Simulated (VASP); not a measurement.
These are PBEsol GGA, VASP's PBE PAW potentials (set 64) (plane waves; VASP) values and carry that method's errors.

VASP ran on this input.

File KPOINTS:
```
Automatic
0
Gamma
  6 6 6
0 0 0
```

INCAR:
```
ALGO  =  Normal   ! blocked Davidson
NELM  =  100   ! most electronic steps
LREAL  =  F
ENCUT  =  300   ! plane-wave cut-off (eV)
PREC  =  Accurate
ISIF  =  2   ! forces and stress, cell fixed
SYSTEM  =  SiRh
SIGMA  =  0.1   ! width (eV)
LMAXMIX  =  4
EDIFF  =  1E-6
LASPH  =  T
GGA  =  PS
ISMEAR  =  -1   ! Fermi-Dirac
LCHARG  =  F
LWAVE  =  F
```

File POSCAR:
```
SiRh
1
    4.6860800000     0.0000000000     0.0000000000
    0.0000000000     4.6860800000     0.0000000000
    0.0000000000     0.0000000000     4.6860800000
Si Rh
4 4
Direct
  0.1581000000   0.3419000000   0.6581000000
  0.3419000000   0.6581000000   0.1581000000
  0.6581000000   0.1581000000   0.3419000000
  0.8419000000   0.8419000000   0.8419000000
  0.8467100000   0.6532900000   0.3467100000
  0.6532900000   0.3467100000   0.8467100000
  0.3467100000   0.8467100000   0.6532900000
  0.1532900000   0.1532900000   0.1532900000
```

POTCAR, in this order: Si Rh_pv (PBE.64 set). Program: vasp_std.

Output

### OUTCAR
```
 ion  position               nearest neighbor table
   1  0.158  0.342  0.658-   7 2.48   8 2.48   6 2.48   7 2.53   8 2.53   6 2.53   5 2.53   2 2.90
                             2 2.90   3 2.90   4 2.90   3 2.90   4 2.90
   2  0.342  0.658  0.158-   7 2.48   8 2.48   5 2.48   5 2.53   7 2.53   8 2.53   6 2.53   1 2.90
                             1 2.90   3 2.90   3 2.90   4 2.90   4 2.90
   3  0.658  0.158  0.342-   5 2.48   6 2.48   8 2.48   6 2.53   5 2.53   8 2.53   7 2.53   1 2.90
                             4 2.90   2 2.90   2 2.90   1 2.90   4 2.90
   4  0.842  0.842  0.842-   5 2.48   6 2.48   7 2.48   7 2.53   6 2.53   5 2.53   8 2.53   2 2.90
                             3 2.90   1 2.90   3 2.90   1 2.90   2 2.90
   5  0.847  0.653  0.347-   3 2.48   4 2.48   2 2.48   3 2.53   4 2.53   2 2.53   1 2.53   8 2.89
                             6 2.89   6 2.89   8 2.89   7 2.89   7 2.89
   6  0.653  0.347  0.847-   3 2.48   4 2.48   1 2.48   1 2.53   3 2.53   4 2.53   2 2.53   8 2.89
                             5 2.89   5 2.89   7 2.89   7 2.89   8 2.89
   7  0.347  0.847  0.653-   1 2.48   2 2.48   4 2.48   2 2.53   1 2.53   4 2.53   3 2.53   8 2.89
                             8 2.89   5 2.89   6 2.89   6 2.89   5 2.89
   8  0.153  0.153  0.153-   1 2.48   2 2.48   3 2.48   3 2.53   2 2.53   1 2.53   4 2.53   5 2.89
                             6 2.89   7 2.89   7 2.89   5 2.89   6 2.89
  LATTYP: Found a simple cubic cell.
 ALAT       =     4.6860800000
 Subroutine PRICEL returns:
 Original cell was already a primitive cell.
 Subroutine GETGRP returns: Found 12 space group operations
The static configuration has the point symmetry C_3 .
 The point group associated with its full space group is T   .
The dynamic configuration has the point symmetry C_3 .
 Subroutine INISYM returns: Found 12 space group operations
 Subroutine IBZKPT returns following result:
 Found     24 irreducible k-points:

 Following reciprocal coordinates:
            Coordinates               Weight
  0.000000  0.000000  0.000000      1.000000
  0.166667  0.000000  0.000000      6.000000
  0.333333  0.000000  0.000000      6.000000
  0.500000  0.000000  0.000000      3.000000
  0.166667  0.166667  0.000000     12.000000
  0.333333  0.166667  0.000000     12.000000
 -0.166667  0.333333  0.000000     12.000000
  0.500000  0.166667  0.000000      6.000000
 -0.166667  0.500000  0.000000      6.000000
  0.333333  0.333333  0.000000     12.000000
  0.500000  0.333333  0.000000      6.000000
 -0.333333  0.500000  0.000000      6.000000
  0.500000  0.500000  0.000000      3.000000
  0.166667  0.166667  0.166667      8.000000
  0.333333  0.166667  0.166667     24.000000
  0.500000  0.166667  0.166667     12.000000
  0.333333  0.333333  0.166667     24.000000
  0.500000  0.333333  0.166667     12.000000
 -0.333333  0.500000  0.166667     12.000000
  0.500000  0.500000  0.166667      6.000000
  0.333333  0.333333  0.333333      8.000000
  0.500000  0.333333  0.333333     12.000000
  0.500000  0.500000  0.333333      6.000000
  0.500000  0.500000  0.500000      1.000000
   k-points           NKPTS =     24   k-points in BZ     NKDIM =     24   number of bands    NBANDS=     45
   number of dos      NEDOS =    301   number of ions     NIONS =      8
   total plane-waves  NPLWV =  21952
   dimension x,y,z NGX =    28 NGY =   28 NGZ =   28
   dimension x,y,z NGXF=    56 NGYF=   56 NGZF=   56
   ions per type =               4   4
   PREC   = accura    normal or accurate (medium, high low for compatibility)
   ISTART =      0    job   : 0-new  1-cont  2-samecut
   ICHARG =      2    charge: 1-file 2-atom 10-const
   ISPIN  =      1    spin polarized calculation?
   LNONCOLLINEAR =      F non collinear calculations
   LSORBIT =      F    spin-orbit coupling
   INIWAV =      1    electr: 0-lowe 1-rand  2-diag
   ENCUT  =  300.0 eV  22.05 Ry    4.70 a.u.   6.62  6.62  6.62*2*pi/ulx,y,z
   NELM   =    100;   NELMIN=  2; NELMDL= -5     # of ELM steps
   EDIFF  = 0.1E-05   stopping-criterion for ELM
   LREAL  =      F    real-space projection
   NLSPLINE    = F    spline interpolate recip. space projectors
   LMAXMIX     =    4 max onsite mixed and CHGCAR
   VOSKOWN=      0    Vosko Wilk Nusair interpolation
...
```

File OSZICAR:
```
       N       E                     dE             d eps       ncg     rms          rms(c)
DAV:   1     0.589133046040E+03    0.58913E+03   -0.33104E+04  2536   0.120E+03
DAV:   2    -0.346553435372E+02   -0.62379E+03   -0.60518E+03  2376   0.404E+02
DAV:   3    -0.644993256331E+02   -0.29844E+02   -0.29202E+02  2579   0.861E+01
DAV:   4    -0.650150927835E+02   -0.51577E+00   -0.51462E+00  2560   0.109E+01
DAV:   5    -0.650223319488E+02   -0.72392E-02   -0.72379E-02  2512   0.128E+00    0.281E+01
DAV:   6    -0.631986099125E+02    0.18237E+01   -0.17864E+01  2450   0.257E+01    0.842E+00
DAV:   7    -0.627438496300E+02    0.45476E+00   -0.29925E+00  2417   0.109E+01    0.752E+00
DAV:   8    -0.626362501157E+02    0.10760E+00   -0.32503E-01  2385   0.307E+00    0.912E-01
DAV:   9    -0.626331519615E+02    0.30982E-02   -0.15607E-02  2560   0.564E-01    0.589E-01
DAV:  10    -0.626328090910E+02    0.34287E-03   -0.20369E-03  2375   0.312E-01    0.888E-02
DAV:  11    -0.626326587185E+02    0.15037E-03   -0.82263E-04  2483   0.179E-01    0.332E-02
DAV:  12    -0.626326583882E+02    0.33029E-06   -0.21876E-05  2196   0.243E-02    0.110E-02
DAV:  13    -0.626326564785E+02    0.19096E-05   -0.11419E-06  1441   0.607E-03    0.462E-03
DAV:  14    -0.626326562565E+02    0.22199E-06   -0.52742E-07  1335   0.395E-03
   1 F= -.62632656E+02 E0= -.62611644E+02  d E =-.420254E-01
```

OUTCAR:
```
------------------------ aborting loop because EDIFF is reached ----------------------------------------
  FORCE on cell =-STRESS in cart. coord.  units (eV):
  Direction    XX          YY          ZZ          XY          YZ          ZX
  --------------------------------------------------------------------------------------
  Total       -1.3899312     -1.3899312     -1.3899312      0.0000000      0.0000000      0.0000000
  in kB      -21.6408741    -21.6408741    -21.6408741      0.0000000      0.0000000      0.0000000
  external PRESSURE =     -21.6408741 kB  Pullay stress =       0.0000000 kB
  volume of cell :      102.90
      direct lattice vectors                 reciprocal lattice vectors
     4.686080000  0.000000000  0.000000000     0.213397979  0.000000000  0.000000000
     0.000000000  4.686080000  0.000000000     0.000000000  0.213397979  0.000000000
     0.000000000  0.000000000  4.686080000     0.000000000  0.000000000  0.213397979
  FREE ENERGIE OF THE ION-ELECTRON SYSTEM (eV)
  ---------------------------------------------------
  free  energy   TOTEN  =       -62.6326562565 eV

  energy  without entropy=      -62.5906308578  energy(sigma->0) =      -62.61164356
```
(Selected blocks of OUTCAR.)

File OUTCAR:
```
 val. band max:       12.3800709131   @ k =   0.5000   0.5000   0.3333

 cond. band min:      12.7111836866   @ k =   0.3333   0.3333   0.3333


 Fermi energy:        12.3912389217

 k-point     1 :       0.0000    0.0000    0.0000
  band No.  band energies     occupation
      1     -34.4390      2.00000
      2     -34.4390      2.00000
      3     -34.4390      2.00000
      4     -34.3827      2.00000
      5     -34.3827      2.00000
      6     -34.3827      2.00000
      7     -34.3155      2.00000
      8     -34.2861      2.00000
      9     -34.2861      2.00000
     10     -34.2373      2.00000
     11     -34.2373      2.00000
     12     -34.2373      2.00000
     13      -0.5969      2.00000
     14       3.5487      2.00000
     15       3.5487      2.00000
     16       3.5487      2.00000
     17       6.4944      2.00000
     18       6.4944      2.00000
     19       6.4944      2.00000
     20       7.1357      2.00000
     21       7.1357      2.00000
     22       7.1357      2.00000
     23       7.8131      2.00000
     24       8.1834      2.00000
     25       8.1834      2.00000
     26       8.4246      2.00000
     27       8.4246      2.00000
     28       8.4246      2.00000
     29       9.4812      2.00000
     30       9.4812      2.00000
     31       9.4812      2.00000
     32      10.8781      2.00000
     33      10.8781      2.00000
     34      10.8929      2.00000
     35      10.8929      2.00000
     36      10.8929      2.00000
     37      12.3718      1.09695
     38      12.3718      1.09695
     39      12.3718      1.09695
     40      14.6168      0.00000
     41      14.6168      0.00000
     42      14.6168      0.00000
     43      15.7732      0.00000
     44      15.7732      0.00000
     45      16.7019      0.00000

 k-point     2 :       0.1667    0.0000    0.0000
  band No.  band energies     occupation
      1     -34.4516      2.00000
      2     -34.4420      2.00000
      3     -34.4210      2.00000
...
```

At this cut-off the stress carries a Pulay error, which pulls relaxed volumes low.

The structure comes from a computed database's SiRh entry (P2_13); how it stands against other phases isn't given here. The cell was not relaxed at this level.
